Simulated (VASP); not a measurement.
# Mo2Se3S (P6mm) in VASP: further runs

Runs on Mo2Se3S. Level: PBE. Tasks: single point.

Program: VASP 6.6.1. These are calculated values, not measurements. Logs are shortened: lines on timing, memory, paths and dates and some standing lists are left out, and cuts for length are marked.

### 1 The cell of the first run

It takes space group P6mm (No. 183, hexagonal). The conventional cell has a = 5.271 Å, b = 5.271 Å, c = 5.024 Å, α = 90.00°, β = 90.00°, γ = 120.00°. Mo (site symmetry 3m) has 6 Se at 2.54 to 3.35 Å and 3 Mo at 3.04 Å and 3 S at 3.06 Å within 3.4 Å. Se (site symmetry 2mm) has 4 Mo at 2.54 to 3.35 Å and 4 Se at 2.64 Å within 3.4 Å. S (site symmetry 6mm) has 6 Mo at 3.06 Å and 12 Se at 3.55 to 3.74 Å within 4.0 Å.

The cell was generated, and may not be a known phase.

### 2 Single point, PBE

Contents of INCAR:

```
SYSTEM = Mo2Se3S
  PREC = Accurate
  ENCUT = 500
  EDIFF = 1E-6
  ISMEAR = 0
  SIGMA = 0.1
  LREAL = .False.
  LASPH = .True.
  NELM = 120
  ALGO = Normal
  ISIF = 2
  LWAVE = .False.
  LCHARG = .False.
  GGA = PE
  NBANDS = 35
  GGA_COMPAT = .False.
```

Contents of KPOINTS:

```
Automatic mesh
0
Gamma
  12 12 6
  0 0 0
```

Contents of POSCAR:

```
Mo2Se3S
1.0
    5.2713413508      0.0000000000      0.0000000000
   -2.6356706754      4.5651155218      0.0000000000
    0.0000000000      0.0000000000      5.0235761777
Mo Se S
2 3 1
Direct
    0.3333333333      0.6666666667      0.1140915187
    0.6666666667      0.3333333333      0.1140915187
    0.5000000000      0.0000000000      0.5192948476
    0.0000000000      0.5000000000      0.5192948476
    0.5000000000      0.5000000000      0.5192948476
    0.0000000000      0.0000000000      0.0472455997
```

Potentials or basis: VASP PAW PBE potentials, release 64 (Mo_sv, Se, S).

The run is started by

```console
cat potpaw_PBE.64/Mo_sv/POTCAR potpaw_PBE.64/Se/POTCAR potpaw_PBE.64/S/POTCAR > POTCAR
mpirun -np 1 vasp_std > vasp.out
```

OUTCAR:

```text
SYSTEM = Mo2Se3S
   PREC = Accurate
   ENCUT = 500
   EDIFF = 1E-6
   ISMEAR = 0
   LREAL = .False.
   LASPH = .True.
   NELM = 120
   ISIF = 2
   GGA = PE

 ion  position               nearest neighbor table
   1  0.333  0.667  0.114-   3 2.54   4 2.54   5 2.54   2 3.04   2 3.04   2 3.04   6 3.06   6 3.06
                             6 3.06
   2  0.667  0.333  0.114-   3 2.54   4 2.54   5 2.54   1 3.04   1 3.04   1 3.04   6 3.06   6 3.06
                             6 3.06
   3  0.500  0.000  0.519-   1 2.54   2 2.54   4 2.64   5 2.64   5 2.64   4 2.64
   4  0.000  0.500  0.519-   1 2.54   2 2.54   3 2.64   3 2.64   5 2.64   5 2.64
   5  0.500  0.500  0.519-   1 2.54   2 2.54   3 2.64   3 2.64   4 2.64   4 2.64
   6  0.000  0.000  0.047-   1 3.06   2 3.06   1 3.06   2 3.06   2 3.06   1 3.06

  LATTYP: Found a hexagonal cell.
 ALAT       =     5.2713413508
 C/A-ratio  =     0.9529976990

  Lattice vectors:

 A1 = (   5.2713413508,   0.0000000000,   0.0000000000)
 A2 = (  -2.6356706754,   4.5651155218,   0.0000000000)
 A3 = (   0.0000000000,   0.0000000000,   5.0235761777)

Analysis of symmetry for initial positions (statically):
=====================================================================
 Subroutine PRICEL returns:
 Original cell was already a primitive cell.

 Routine SETGRP: Setting up the symmetry group for a
 hexagonal supercell.

 Subroutine GETGRP returns: Found 12 space group operations
 (whereof 12 operations were pure point group operations)
 out of a pool of 24 trial point group operations.

The static configuration has the point symmetry C_6v.

Analysis of symmetry for dynamics (positions and initial velocities):
=====================================================================
 Subroutine PRICEL returns:
 Original cell was already a primitive cell.

 Routine SETGRP: Setting up the symmetry group for a
 hexagonal supercell.

 Subroutine GETGRP returns: Found 12 space group operations
 (whereof 12 operations were pure point group operations)
 out of a pool of 24 trial point group operations.

The dynamic configuration has the point symmetry C_6v.

 Subroutine INISYM returns: Found 12 space group operations
 (whereof 12 operations are pure point group operations),
 and found     1 'primitive' translations

----------------------------------------------------------------------------------------

                                     Primitive cell

  volume of cell :     120.8888

  direct lattice vectors                    reciprocal lattice vectors
     5.271341351  0.000000000  0.000000000     0.189705036  0.109526254  0.000000000
    -2.635670675  4.565115522  0.000000000     0.000000000  0.219052507  0.000000000
     0.000000000  0.000000000  5.023576178     0.000000000  0.000000000  0.199061379

  length of vectors
     5.271341351  5.271341351  5.023576178     0.219052507  0.219052507  0.199061379

  position of ions in fractional coordinates (direct lattice)
     0.333333333  0.666666667  0.114091519
     0.666666667  0.333333333  0.114091519
     0.500000000  0.000000000  0.519294848
     0.000000000  0.500000000  0.519294848
     0.500000000  0.500000000  0.519294848
     0.000000000  0.000000000  0.047245600

  ion indices of the primitive-cell ions
   primitive index   ion index
                 1           1
                 2           2
                 3           3
                 4           4
                 5           5
                 6           6

----------------------------------------------------------------------------------------

 KPOINTS: Automatic mesh

Automatic generation of k-mesh.
 Grid dimensions read from file:
 generate k-points for:   12   12    6

 Generating k-lattice:

  Cartesian coordinates                     Fractional coordinates (reciprocal lattice)
     0.015808753  0.009127188  0.000000000     0.083333333  0.000000000  0.000000000
     0.000000000  0.018254376  0.000000000     0.000000000  0.083333333  0.000000000
     0.000000000  0.000000000  0.033176896     0.000000000  0.000000000  0.166666667

  Length of vectors
     0.018254376  0.018254376  0.033176896

  Shift w.r.t. Gamma in fractional coordinates (k-lattice)
     0.000000000  0.000000000  0.000000000

 Subroutine IBZKPT returns following result:
 ===========================================

 Found     76 irreducible k-points:

 Following reciprocal coordinates:
            Coordinates               Weight
  0.000000  0.000000  0.000000      1.000000
  0.083333  0.000000  0.000000      6.000000
  0.166667  0.000000  0.000000      6.000000
  0.250000  0.000000  0.000000      6.000000
  0.333333  0.000000  0.000000      6.000000
  0.416667  0.000000  0.000000      6.000000
[... 16 lines left out ...]
  0.250000  0.000000  0.166667     12.000000
  0.333333  0.000000  0.166667     12.000000
 [... further k-points ...]
   k-points           NKPTS =     76   k-points in BZ     NKDIM =     76   number of bands    NBANDS=     35
   number of dos      NEDOS =    301   number of ions     NIONS =      6
   total plane-waves  NPLWV =  64000
   dimension x,y,z NGX =    40 NGY =   40 NGZ =   40
   dimension x,y,z NGXF=    80 NGYF=   80 NGZF=   80
   ions per type =               2   3   1
   NGX,Y,Z   is equivalent  to a cutoff of  12.62, 12.62, 13.24 a.u.
   NGXF,Y,Z  is equivalent  to a cutoff of  25.23, 25.23, 26.47 a.u.
 SYSTEM =  Mo2Se3S
   PREC   = accura    normal or accurate (medium, high low for compatibility)
   ISTART =      0    job   : 0-new  1-cont  2-samecut
   ICHARG =      2    charge: 1-file 2-atom 10-const
   ISPIN  =      1    spin polarized calculation?
   LNONCOLLINEAR =      F non collinear calculations
   LSORBIT =      F    spin-orbit coupling
   LASPH  =      T    aspherical Exc in radial PAW
   ENCUT  =  500.0 eV  36.75 Ry    6.06 a.u.   9.61  9.61  9.16*2*pi/ulx,y,z
   NELM   =    120;   NELMIN=  2; NELMDL= -5     # of ELM steps
   EDIFF  = 0.1E-05   stopping-criterion for ELM
   LREAL  =      F    real-space projection
   EDIFFG = 0.1E-04   stopping-criterion for IOM
   NSW    =      0    number of steps for IOM
   IBRION =     -1    ionic relax: 0-MD 1-quasi-New 2-CG
   NFREE  =      0    steps in history (QN), initial steepest desc. (CG)
   ISIF   =      2    stress and relaxation
   ISYM   =      2    0-nonsym 1-usesym 2-fastsym
   POTIM  = 0.5000    time-step for ionic-motion
   TEBEG  =    0.0;   TEEND  =   0.0 temperature during run
   PSTRESS=    0.0 pullay stress
   NELECT =      52.0000    total number of electrons
   NUPDOWN=      -1.0000    fix difference up-down
   EMIN   =  10.00;   EMAX   =-10.00  energy-range for DOS
   EFERMI =   0.00;   METHOD = LEGACY
   ISMEAR =     0;   SIGMA  =   0.10  broadening in eV -4-tet -1-fermi 0-gaus
   EFERMI_NEDOS =   21; number of points for ismear=-14 and -15
   IALGO  =     38    algorithm
   IMIX   =      4    mixing-type and parameters
     AMIX     =   0.40;   BMIX     =  1.00
     AMIX_MAG =   1.60;   BMIX_MAG =  1.00
  volume/ion in A,a.u.               =      20.15       135.97
  Fermi-wavevector in a.u.,A,eV,Ry     =   1.235797  2.335319 20.778756  1.527195
  Thomas-Fermi vector in A             =   2.370432
   LORBIT       =      0    0 simple, 1 ext, 2 COOP (PROOUT), +10 PAW based schemes
   GGA     = PE    functional components
   LHFCALC =     F    Hartree Fock is set to
   AEXX    =    0.0000 exact exchange contribution
   IVDW    =     0    specifies the selected vdW correction
   LEPSILON=     F    determine dielectric tensor
   LRPA    =     F    only Hartree local field effects (RPA)
 non-spin polarized calculation
 Gauss-broadening in eV      SIGMA  =   0.10
  energy-cutoff  :      500.00
  volume of cell :      120.89
 maximum number of plane-waves:      3126
 NGX is ok and might be reduce to    40
   NGX = 19   NGY = 19   NGZ = 19

 number of electron      52.0000005 magnetization

 Free energy of the ion-electron system (eV)
  ---------------------------------------------------
  ext. energy  EPLUGINS =         0.00000000
  ---------------------------------------------------
  free energy    TOTEN  =       -32.46108369 eV

  energy without entropy =      -32.42630154  energy(sigma->0) =      -32.44369262

 E-fermi :   6.8731     XC(G=0): -10.7131

 val. band max:        6.8691377249   @ k =   0.0000   0.0000   0.1667
 cond. band min:       6.8758242534   @ k =   0.2500   0.2500   0.0000
 fundamental gap:      0.0066865285
 Fermi energy:         6.8730967537

 k-point     1 :       0.0000    0.0000    0.0000
  band No.  band energies     occupation
      1     -54.4003      2.00000
      2     -54.3543      2.00000
      3     -28.6078      2.00000
      4     -28.5557      2.00000
      5     -28.5557      2.00000
      6     -28.5369      2.00000
[... 27 lines left out ...]
     34      10.7955      0.00000
     35      10.8627      0.00000

 k-point     2 :       0.0833    0.0000    0.0000
  band No.  band energies     occupation
      1     -54.3996      2.00000
      2     -54.3550      2.00000
      3     -28.6068      2.00000
      4     -28.5569      2.00000
      5     -28.5529      2.00000
      6     -28.5376      2.00000
[... 27 lines left out ...]
     34      10.5278      0.00000
     35      10.7615      0.00000

 k-point     3 :       0.1667    0.0000    0.0000
  band No.  band energies     occupation
      1     -54.3976      2.00000
      2     -54.3570      2.00000
      3     -28.6037      2.00000
      4     -28.5603      2.00000
      5     -28.5468      2.00000
      6     -28.5382      2.00000
[... 27 lines left out ...]
     34      10.0940      0.00000
     35      10.6335      0.00000
[... 723 lines left out ...]
 k-point    23 :       0.2500    0.0000    0.1667
  band No.  band energies     occupation
      1     -54.3945      2.00000
      2     -54.3602      2.00000
      3     -28.5997      2.00000
      4     -28.5646      2.00000
      5     -28.5484      2.00000
      6     -28.5288      2.00000
[... 27 lines left out ...]
     34       9.7549      0.00000
     35      10.6336      0.00000

 k-point    24 :       0.3333    0.0000    0.1667
  band No.  band energies     occupation
      1     -54.3906      2.00000
      2     -54.3640      2.00000
      3     -28.5938      2.00000
      4     -28.5689      2.00000
      5     -28.5538      2.00000
      6     -28.5139      2.00000
[... 27 lines left out ...]
     34       9.8328      0.00000
     35      10.6482      0.00000

 [... further k-points ...]

------------------------ aborting loop because EDIFF is reached ----------------------------------------

  FORCE on cell =-STRESS in cart. coord.  units (eV):
  Direction    XX          YY          ZZ          XY          YZ          ZX
  --------------------------------------------------------------------------------------
  -------------------------------------------------------------------------------------
  Total        0.0837186      0.0837186      0.1004220      0.0000000      0.0000000      0.0000000
  in kB        1.1095497      1.1095497      1.3309252      0.0000000      0.0000000      0.0000000
  external PRESSURE =       1.1833415 kB  Pullay stress =       0.0000000 kB

 VOLUME and BASIS-vectors are now :
 -----------------------------------------------------------------------------
  energy-cutoff  :      500.00
  volume of cell :      120.89
      direct lattice vectors                 reciprocal lattice vectors
     5.271341351  0.000000000  0.000000000     0.189705036  0.109526254  0.000000000
    -2.635670675  4.565115522  0.000000000     0.000000000  0.219052507  0.000000000
     0.000000000  0.000000000  5.023576178     0.000000000  0.000000000  0.199061379

 POSITION                                       TOTAL-FORCE (eV/Angst)
 -----------------------------------------------------------------------------------
     -0.00000      3.04341      0.57315         0.000000     -0.000000     -0.025873
      2.63567      1.52171      0.57315        -0.000000      0.000000     -0.025873
      2.63567      0.00000      2.60872         0.000000     -0.000000      0.018839
     -1.31784      2.28256      2.60872         0.000000     -0.000000      0.018839
      1.31784      2.28256      2.60872         0.000000      0.000000      0.018839
      0.00000      0.00000      0.23734         0.000000      0.000000     -0.004772
 -----------------------------------------------------------------------------------
    total drift:                               -0.000000     -0.000000     -0.001556

  FREE ENERGIE OF THE ION-ELECTRON SYSTEM (eV)
  ---------------------------------------------------
  free  energy   TOTEN  =       -32.4610836894 eV

  energy  without entropy=      -32.4263015439  energy(sigma->0) =      -32.44369262
```

Wall time 6.6 min (1 thread of Oxide Virtual Turin-like, shared host); peak memory 0.39 GiB.

Results:

- Free energy: -32.4611 eV
- Pressure: 0.1 GPa
- Largest force: 0.026 eV/Å
- Band gap on the k mesh: zero (bands 26 and 27 overlap by 0.44 eV)

Forces on the atoms (eV/Å):
```
Mo   0.000  0.000 -0.026
Mo   0.000  0.000 -0.026
Se   0.000  0.000  0.019
Se   0.000  0.000  0.019
Se   0.000  0.000  0.019
S    0.000  0.000 -0.005
```

Levels at points of the mesh, in eV from the Fermi level:
| k point | band 24 | band 25 | band 26 | band 27 | band 28 | band 29 |
| --- | --- | --- | --- | --- | --- | --- |
| (0.00, 0.00, 0.00) | -0.98 | -0.18 | -0.18 | 0.73 | 1.40 | 1.78 |
| (0.50, 0.00, 0.00) | -0.88 | -0.66 | -0.02 | 0.10 | 0.91 | 0.92 |
| (0.00, 0.00, 0.50) | -0.81 | -0.80 | 0.34 | 0.34 | 1.09 | 1.09 |
| (0.50, 0.00, 0.50) | -0.95 | -0.71 | -0.03 | 0.21 | 0.24 | 0.61 |

### 3 Single point, PBE

This run uses another cell than the first one, of 20.10 Å³/atom.

Contents of INCAR:

```
PREC = Accurate
ENCUT = 500
EDIFF = 1E-6
ISMEAR = 0
SIGMA = 0.1
LREAL = False
LASPH = True
NELM = 120
ALGO = Normal
ISIF = 2
LWAVE = False
LCHARG = True
GGA = PE
LELF = True
LVHAR = True
NBANDS = 35
GGA_COMPAT = False
```

Contents of KPOINTS:

```
Automatic mesh
0
Gamma
  12 12 8
```

Contents of POSCAR:

```
Mo2Se3S
1.0
    5.2595808522      0.0000000000      0.0000000000
   -2.6297904261      4.5549306312      0.0000000000
    0.0000000000      0.0000000000      5.0346583913
Mo Se S
2 3 1
Direct
    0.3333333333      0.6666666667      0.1137143662
    0.6666666667      0.3333333333      0.1137143662
    0.5000000000      0.0000000000      0.5197818906
    0.0000000000      0.5000000000      0.5197818906
    0.5000000000      0.5000000000      0.5197818906
    0.0000000000      0.0000000000      0.0465387756
```

Potentials or basis: VASP PAW PBE potentials, release 64 (Mo_sv, Se, S).

The run is started by

```console
cat potpaw_PBE.64/Mo_sv/POTCAR potpaw_PBE.64/Se/POTCAR potpaw_PBE.64/S/POTCAR > POTCAR
mpirun -np 1 vasp_std > vasp.out
```

Run time: 7.8 min. Hardware: 1 thread of Oxide Virtual Turin-like, shared host; peak memory 0.44 GiB.

The run converged. Its results:

```
Free energy            : -32.4507 eV
Pressure               : 0.2 GPa
Largest force          : 0.028 eV/Å
Band gap on the k mesh : zero (bands 26 and 27 overlap by 0.49 eV)
```

Forces on the atoms (eV/Å):
```
Mo   0.000  0.000 -0.028
Mo   0.000  0.000 -0.028
Se   0.000  0.000  0.019
Se   0.000  0.000  0.019
Se   0.000  0.000  0.019
S    0.000  0.000 -0.001
```

Levels at points of the mesh, in eV from the Fermi level:
```
           k point  band 23  band 24  band 25  band 26  band 27  band 28  band 29  band 30
(0.00, 0.00, 0.00)    -1.02    -0.99    -0.18    -0.18     0.71     1.38     1.81     1.81
(0.50, 0.00, 0.00)    -1.44    -0.89    -0.68     0.00     0.11     0.91     0.91     1.04
(0.00, 0.00, 0.50)    -0.82    -0.82    -0.81     0.35     0.35     1.07     1.07     1.90
(0.50, 0.00, 0.50)    -1.47    -0.99    -0.73    -0.02     0.20     0.26     0.62     0.93
```

### 4 Single point, PBE, collinear spin

This run uses another cell than the first one, of 26.90 Å³/atom.

Contents of INCAR:

```
PREC = Accurate
ENCUT = 500
EDIFF = 1E-6
ISMEAR = 0
SIGMA = 0.1
LREAL = F
LASPH = T
NELM = 200
ALGO = Normal
ISIF = 2
LWAVE = F
LCHARG = T
ISPIN = 2
MAGMOM = 1 1 0 0 0 0
LORBIT = 11
LMAXMIX = 4
GGA = PE
LELF = T
LVHAR = T
NBANDS = 39
GGA_COMPAT = F
```

Contents of KPOINTS:

```
Automatic mesh
0
Gamma
  6 6 4
```

Contents of POSCAR:

```
Mo2Se3S
1.0
    5.3235339000      0.0000000000      0.0000000000
   -2.6617669500      4.6103156000      0.0000000000
    0.0000000000      0.0000000000      6.5761510300
Mo Se S
2 3 1
Direct
    0.3333333300      0.6666666700      0.1731635300
    0.6666666700      0.3333333300      0.1731635300
    0.5000000000      0.0000000000      0.4507890100
    0.0000000000      0.5000000000      0.4507890100
    0.5000000000      0.5000000000      0.4507890100
    0.0000000000      0.0000000000      0.1346190900
```

The run is started by

```console
cat potpaw_PBE.64/Mo_sv/POTCAR potpaw_PBE.64/Se/POTCAR potpaw_PBE.64/S/POTCAR > POTCAR
mpirun -np 1 vasp_std > vasp.out
```

Wall time 4.9 min (1 thread of Oxide Virtual Turin-like, shared host); peak memory 0.39 GiB.

Results (log left out):

```yaml
Free_energy: -31.9287 eV
Pressure: 5.7 GPa
Largest_force: 1.708 eV/Å
Band_gap_on_the_k_mesh: zero (filled and empty bands overlap)
Net_moment: 0.00 μB per cell
Valence_electrons_inside_the_program's_atomic_spheres: Mo 12.45; Se 3.91; S 3.58
```

Forces on the atoms (eV/Å):
```
Mo   0.000  0.000 -1.708
Mo   0.000  0.000 -1.708
Se   0.000  0.000  1.455
Se   0.000  0.000  1.455
Se   0.000  0.000  1.455
S    0.000  0.000 -0.950
```

Stress tensor (GPa, compression positive):
```
4.47 0.00 0.00
0.00 4.47 0.00
0.00 0.00 8.03
```

Levels at points of the mesh, in eV from the Fermi level:
Spin up:
| k point | band 23 | band 24 | band 25 | band 26 | band 27 | band 28 | band 29 | band 30 |
| --- | --- | --- | --- | --- | --- | --- | --- | --- |
| (0.00, 0.00, 0.00) | -1.22 | -1.22 | 0.00 | 0.00 | 0.83 | 0.88 | 1.58 | 1.58 |
| (0.50, 0.00, 0.00) | -1.16 | -1.08 | -0.50 | -0.35 | -0.22 | 0.67 | 0.72 | 1.04 |
| (0.00, 0.00, 0.50) | -1.20 | -1.20 | 0.02 | 0.02 | 0.65 | 1.61 | 1.61 | 1.70 |
| (0.50, 0.00, 0.50) | -1.22 | -1.05 | -0.48 | -0.34 | -0.26 | 0.68 | 0.80 | 0.81 |
Spin down:
| k point | band 24 | band 25 | band 26 | band 27 | band 28 | band 29 |
| --- | --- | --- | --- | --- | --- | --- |
| (0.00, 0.00, 0.00) | -1.22 | 0.00 | 0.00 | 0.83 | 0.88 | 1.58 |
| (0.50, 0.00, 0.00) | -1.08 | -0.50 | -0.35 | -0.22 | 0.67 | 0.72 |
| (0.00, 0.00, 0.50) | -1.20 | 0.02 | 0.02 | 0.65 | 1.61 | 1.61 |
| (0.50, 0.00, 0.50) | -1.05 | -0.48 | -0.34 | -0.26 | 0.68 | 0.80 |

Caveat: the cell stands under pressure; forces of over 1 eV/Å act on the atoms, so gaps and moduli don't describe the material at rest.

### 5 Overview

| spin | cell | k mesh | gap on the mesh (eV) | pressure (GPa) | largest force (eV/Å) |
| --- | --- | --- | --- | --- | --- |
| off | a = 5.271, b = 5.271, c = 5.024 Å, angles 90.0, 90.0, 120.0°, 6 atoms, atomic positions A | 12 × 12 × 6 | none | 0.1 | 0.03 |
| off | a = 5.260, b = 5.260, c = 5.035 Å, angles 90.0, 90.0, 120.0°, 6 atoms, atomic positions B | 12 × 12 × 8 | none | 0.2 | 0.03 |
| collinear | a = 5.324, b = 5.324, c = 6.576 Å, angles 90.0, 90.0, 120.0°, 6 atoms, atomic positions C | 6 × 6 × 4 | none | 5.7 | 1.71 |

Alike in all rows: task single point; level PBE; potentials or basis VASP PAW PBE potentials, release 64 (Mo_sv, Se, S); cutoff (eV) 500; smearing gaussian 0.1 eV.

Caveats: the cell stands under pressure (at least some runs); forces of over 1 eV/Å act on the atoms, so gaps and moduli don't describe the material at rest (at least some runs).

Total energies depend on the potentials used, so only differences within one code and one set of settings carry meaning.

The gap in the log of VASP goes by the Fermi energy; the results here count the filled bands.